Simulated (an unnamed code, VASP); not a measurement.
# Cross-check of Si3C between VASP and the unnamed code

One calculation is typed for both programs; each brings its own data sets. How far apart do they land? The cell is generated by rule, not measured, and may not be a known phase. The cell is taken from a series of runs on this material, whose earlier steps may have relaxed, scaled, displaced or heated it; both programs get it as it stands.

Program: the unnamed code. Level of theory: plane waves, with VASP 6.6.1 beside it; LDA. Results are calculated unless marked as measured.

The structure was built from a prototype and need not be the compound's stable phase.

## Step 1: Starting point

Symmetry: R-3m, No. 166, trigonal system. The conventional cell has a = 6.948 Å, b = 6.948 Å, c = 8.330 Å, α = 90.00°, β = 90.00°, γ = 120.00°. Nearest to C lie 1 C at 1.70 Å and 3 Si at 1.96 Å. Si has 1 C at 1.96 Å and 3 Si at 2.27 to 2.33 Å nearest. Farther neighbours are not listed.

## Step 2: unnamed code: zone-centre phonons, LDA

The unnamed code runs on its PAW soft_1 files.

Second derivatives magnify differences that forces hide, and they need a tight electronic threshold.

input.yaml

```yaml
crystal:
  lattice:
    - [4.8784402961, -0.0346598033, -0.0346598033]
    - [-0.0346598033, 4.8784402961, -0.0346598033]
    - [-0.0346598033, -0.0346598033, 4.8784402961]
  atoms:
    - { symbol: C, position: [0.0227073766, 0.0227073766, 0.0227073766] }
    - { symbol: C, position: [0.2272926234, 0.2272926234, 0.2272926234] }
    - { symbol: Si, position: [0.4699575897, 0.4699575897, 0.0230787974] }
    - { symbol: Si, position: [0.4699575897, 0.0230787974, 0.4699575897] }
    - { symbol: Si, position: [0.0230787974, 0.4699575897, 0.4699575897] }
    - { symbol: Si, position: [0.7800424103, 0.7800424103, 0.2269212026] }
    - { symbol: Si, position: [0.7800424103, 0.2269212026, 0.7800424103] }
    - { symbol: Si, position: [0.2269212026, 0.7800424103, 0.7800424103] }
kpoints:
  mp_grid: { grid: [6, 6, 6] }
hamiltonian:
  xc: lda
  pseudopotentials: { kind: paw, paw: { folder: soft_1 }, xc_functional: pbe }
scf:
  occupations: { method: gaussian, width: 0.02 }
output:
  eigenvalues: true
phonons:
  method: dfpt
```

The run is started by

```
> dft run input.yaml --threads 4 --pin off --max-ram 16384MiB --backend cpu --events-out ev --progress --plain --runs-dir out
```

Numbers of over 12 decimals in the logs are rounded to 6 here.

Log:

```text
Engine: dft, aarch64-unknown-linux-gnu
Pseudopotentials: kind: paw
Pseudopotential: C, paw, valence charge 4, recommended cutoff 420 eV (normal), soft_1/C.paw
Pseudopotential: Si, paw, valence charge 4, recommended cutoff 420 eV (normal), soft_1/Si.paw
Functional definition: SPW92
  exchange = slater_x
  correlation = pw_c
Crystal: 8 atoms, lattice volume = 116.085 Å³
Basis set: ecut = 420 eV, 2259 PW (Γ), exchange–correlation on 72×72×72 points (8 copies of the dense FFT grid, shifted against one another)
Bands: 24, of which v1, the nominal top of the filled ones, is band 16 counted from 1 (15 counted from 0)
Symmetry: 12 space group operations
k-points: 112 of 216 (irreducible under 1 space group operation, time reversal used)
Non-local potential: C, projectors of the file, l = 0: 2, l = 1: 2, l = 2: 1
Non-local potential: Si, projectors of the file, l = 0: 2, l = 1: 2, l = 2: 1
PAW form: soft (Blöchl's): semilocal exchange-correlation on the pseudo side does not see the compensation charge
PAW frozen core: C, regenerated for the run's functional, and the local potential with it (the file was generated under x = pbe(κ = 0.804, μ = 0.219515), c = pbe(β = 0.066725))
PAW frozen core: Si, regenerated for the run's functional, and the local potential with it (the file was generated under x = pbe(κ = 0.804, μ = 0.219515), c = pbe(β = 0.066725))
PAW one-centre angular grid: C, 110 points (default); XC on 64 Gauss nodes
PAW one-centre angular grid: Si, 110 points (default); XC on 64 Gauss nodes
Initial density: superposition of atomic densities (chi_scale 0.1, normalization cell, long waves kept (reshape's long-wave potential 0.09 eV rms))
Initial wavefunctions: pseudopotential atomic-orbital guess
Functional: x = slater, c = lda
SCF iter   1: F=—  HF=-4136.492772 eV  |F-HF|=—  |Δ(HF+E_count)|=         —  Δρ=6.56e-2  dr2=5.11e0  ethr=3.10e-3  ⟨swp⟩=7.5  Hψ=16651  notcnv=0
preconditioner: auto → Resta (q_TF=auto, 2.201 Å⁻¹)  ε∞=5.4  [insulator: Δε(μ)=0.048 eV  Ē_g=9.281 eV  σ=0.020 eV  W_gap=0.52  n_scr=18 (ndim 8)  ℏωp=19.5 eV  f_vac=0.000  D(μ)=1.75/eV (n_scr^D=6)  ε∞_Penn≈5.4]
SCF iter   2: F=—  HF=-4135.191665 eV  |F-HF|=—  |Δ(HF+E_count)|=    1.30e0  Δρ=3.39e-2  dr2=1.43e0  ethr=3.10e-3  ⟨swp⟩=2.4  Hψ=5818  notcnv=0  defer=303
SCF iter   3: F=—  HF=-4134.734456 eV  |F-HF|=—  |Δ(HF+E_count)|=   4.57e-1  Δρ=8.15e-3  dr2=1.35e-1  ethr=3.10e-3  ⟨swp⟩=2.9  Hψ=4564  notcnv=0  defer=303
SCF iter   4: F=—  HF=-4134.709087 eV  |F-HF|=—  |Δ(HF+E_count)|=   2.54e-2  Δρ=2.26e-3  dr2=4.91e-3  ethr=4.23e-4  ⟨swp⟩=3.3  Hψ=5682  notcnv=0  defer=287
SCF iter   5: F=—  HF=-4134.709160 eV  |F-HF|=—  |Δ(HF+E_count)|=   7.30e-5  Δρ=3.42e-4  dr2=1.30e-4  ethr=1.54e-5  ⟨swp⟩=2.8  Hψ=4427  notcnv=0  defer=287
SCF iter   6: F=—  HF=-4134.709179 eV  |F-HF|=—  |Δ(HF+E_count)|=   1.97e-5  Δρ=4.58e-5  dr2=2.00e-6  ethr=4.05e-7  ⟨swp⟩=2.6  Hψ=4155  notcnv=0  defer=287
SCF iter   7: F=—  HF=-4134.709180 eV  |F-HF|=—  |Δ(HF+E_count)|=   7.82e-7  Δρ=5.89e-6  dr2=4.32e-8  ethr=6.24e-9  ⟨swp⟩=2.1  Hψ=3936  notcnv=0  defer=287
SCF iter   8: F=—  HF=-4134.709180 eV  |F-HF|=—  |Δ(HF+E_count)|=   1.03e-8  Δρ=1.05e-6  dr2=1.78e-9  ethr=1.35e-10  ⟨swp⟩=2.1  Hψ=3941  notcnv=0  defer=287
SCF iter   9: F=—  HF=-4134.709180 eV  |F-HF|=—  |Δ(HF+E_count)|=  9.64e-11  Δρ=1.51e-7  dr2=3.63e-11  ethr=5.56e-12  ⟨swp⟩=2.1  Hψ=4139  notcnv=0  defer=287
SCF iter  10: F=-4134.709180 eV  HF=-4134.709180 eV  |F-HF|=0.00e0  |Δ(HF+E_count)|=  9.09e-13  Δρ=1.76e-8  dr2=3.32e-13  ethr=1.00e-12  ⟨swp⟩=13.7  Hψ=15724  notcnv=0
SCF 1 converged in 10 iterations: F = -4134.709180 eV  dr2 = 3.32e-13
  greatest PAW one-centre occupation: 0.633 electrons in one spin orbital (limit 2), on the C atom at site 1 (counted from 0), in its partial waves of l = 0
DFPT response loops at Γ: preconditioner auto → Kerker (q_TF=auto, 2.201 Å⁻¹) (partly filled bands, converged f_vac=0.000); β = 1.00, the filter's whole step (`scf.mixing.beta` (0.50) is not read by the response loops under this deck's `scf.mixing.preconditioner`; to damp them name `kerker` or `kerker_dos`, under which they read `scf.mixing.beta`, and type it under 1.00, their step now; both keys bind the ground state too); Broyden in place of MSR1
SCF converged after 10 iterations
Free energy (F): -4134.709180 eV
Harris-Foulkes:  -4134.709180 eV  (|F-HF|=0.00e0)
Internal energy: -4134.708311 eV  (E = F + TS)
E sigma→0 (E₀):  -4134.708746 eV
Entropy (-TS):   -0.000869 eV (-0.109 meV/atom)
Fermi energy:    8.468052 eV
--- Per-component energies (eV) ---
  E_band       = 68.017999
  E_kinetic    = 423.668135
  E_local      = -348.656163  (includes V_loc(G=0)·N_el)
  E_nonlocal   = 192.119379
  E_hartree    = 118.736790
  E_xc         = -432.530858
  E_vxc        = -407.845882  (∫ρ·V_xc dr)
  E_paw        = -3094.475245  (= ΣΔE_a)
  E_vpaw       = -28.741287  (= ΣTr[D̂ρ^β])
  E_aug_tail   = 0.000238  (compensation charges beyond the density's cutoff)
  E_ewald      = -994.202238
  E_core_change = 0.631650  (= ΣΔE_core)
  E_smearing   = -0.000869  (= −TS)
  E_closure    = 0.000000  (closes the sum)
  Σ components = -4134.709180   (vs F -4134.709180, Δ=0.00e0)
--- Band table (eV; the first three rows and the last of 112) ---
  k-point 0: bands = [... 12 lower, 5.2049, 8.1072, 8.3165, 8.3165, 8.5394, 8.6775, 8.6775, 8.9162, ... 4 higher]
  k-point 1: bands = [... 12 lower, 5.0815, 7.6975, 7.7696, 8.2305, 8.6020, 8.9466, 9.3968, 9.4490, ... 4 higher]
  k-point 2: bands = [... 12 lower, 5.1895, 6.4946, 6.9623, 7.8455, 8.5914, 9.3519, 10.5882, 10.7173, ... 4 higher]
  k-point 111: bands = [... 12 lower, 6.0253, 7.5021, 7.5670, 8.6756, 8.6756, 9.9368, 11.7784, 11.7784, ... 4 higher]
--- Phonons (Γ-DFPT): 3 representative perturbations + reference, on 112 of 216 k-points (Σ response iterations 9) ---
  k mesh reduced under 1 symmetry operation, with k and −k counted as one. Each operation leaves every solved perturbation unchanged. A smaller set is not used because it would not reduce the number of displacements times k-points to solve
  ASR residual: 4.314e-6 → 0.000e0 eV/Å²; symmetrization residual: 7.651e-7 eV/Å²
  ASR residual per site (eV/Å²): 3.89e-6 3.89e-6 4.31e-6 4.31e-6 4.31e-6 4.31e-6 4.31e-6 4.31e-6
  Γ frequencies (cm⁻¹): 0.00 0.00 0.00 68.48 162.22 162.22 168.91 179.56 179.56 389.65 419.39 419.39 434.88 471.64 471.64 503.95 503.95 531.29 534.08 534.33 612.36 612.36 650.14 650.14
  non-analytic LO–TO correction: not included (Born effective charges unavailable; polar crystals: no LO–TO splitting at Γ)
```

Elapsed: 28 s, on 4 threads of Arm Neoverse V1, shared host; peak memory 1.2 GiB.

(Continued in part 2 of 2.)

[Lines on the potential files, build, host, timing and source positions are cut from VASP's logs without a mark.]

[Logs are printed without paths, hosts, clocks, repeated set-up lines and the standing remarks that a program may print on its own settings, such as how far it seeks lower states.]

[Hosts, paths, dates, database ids (printed as entryN), source tags and the programs' standing remarks are cut or masked in the printed files.]

[VASP runs that did not converge can be left out without a line of their own.]
